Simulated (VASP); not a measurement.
Input of a VASP 6.6.1 run:

File INCAR:

```
SYSTEM = AlBAs2
PREC = Accurate
ENCUT = 520
EDIFF = 1E-7
ISMEAR = -1
SIGMA = 0.039
LREAL = .False.
LASPH = .True.
NELM = 100
ALGO = Normal
ISIF = 2
LWAVE = .False.
LCHARG = .False.
GGA = PS
NBANDS = 16
```

KPOINTS

```
regular mesh
0
Gamma
  4 4 4
  0 0 0
```

POSCAR

```
AlBAs2
1.0
    1.8471729056      1.0664657743      6.1909909150
   -1.8471729056      1.0664657743      6.1909909150
    0.0000000000     -2.1329315486      6.1909909150
B Al As
1 1 2
Direct
    1.0348440838     -0.0174418143     -0.0249451516
    0.4832745602      0.5108263935      0.4954911207
    0.3666809817      0.3595273471      0.3638055465
    0.8885425553      0.8838905814      0.8886812513
```

Potentials or basis: VASP PAW PBE potentials, release 64 (B, Al, As).

Command:

```bash
$ cat potpaw_PBE.64/B/POTCAR potpaw_PBE.64/Al/POTCAR potpaw_PBE.64/As/POTCAR > POTCAR
$ mpirun -np 1 vasp_std > vasp.out
```

Predict the band gap on the k mesh.

0.10 eV, indirect (least direct gap 0.19 eV).

What does it give for the largest force?

0.951 eV/Å.

Estimate the pressure.

-0.3 GPa.

Forces on the atoms (eV/Å):
```
B   -0.658 -0.663 -0.183
Al   0.616 -0.044  0.285
As   0.567  0.604  0.452
As  -0.525  0.103 -0.554
```

Caveat: the k mesh is coarse (spacing up to 0.50 Å⁻¹), so the values aren't converged; the PAW data sets were made with another functional, which shifts forces and pressure a little. A k mesh can miss the band edges.

The PBEsol single point behind this (4 atoms in its input) took 49 s on one MPI rank of Intel Xeon 6975P-C (Granite Rapids). The host was shared with other jobs, which can slow a run.
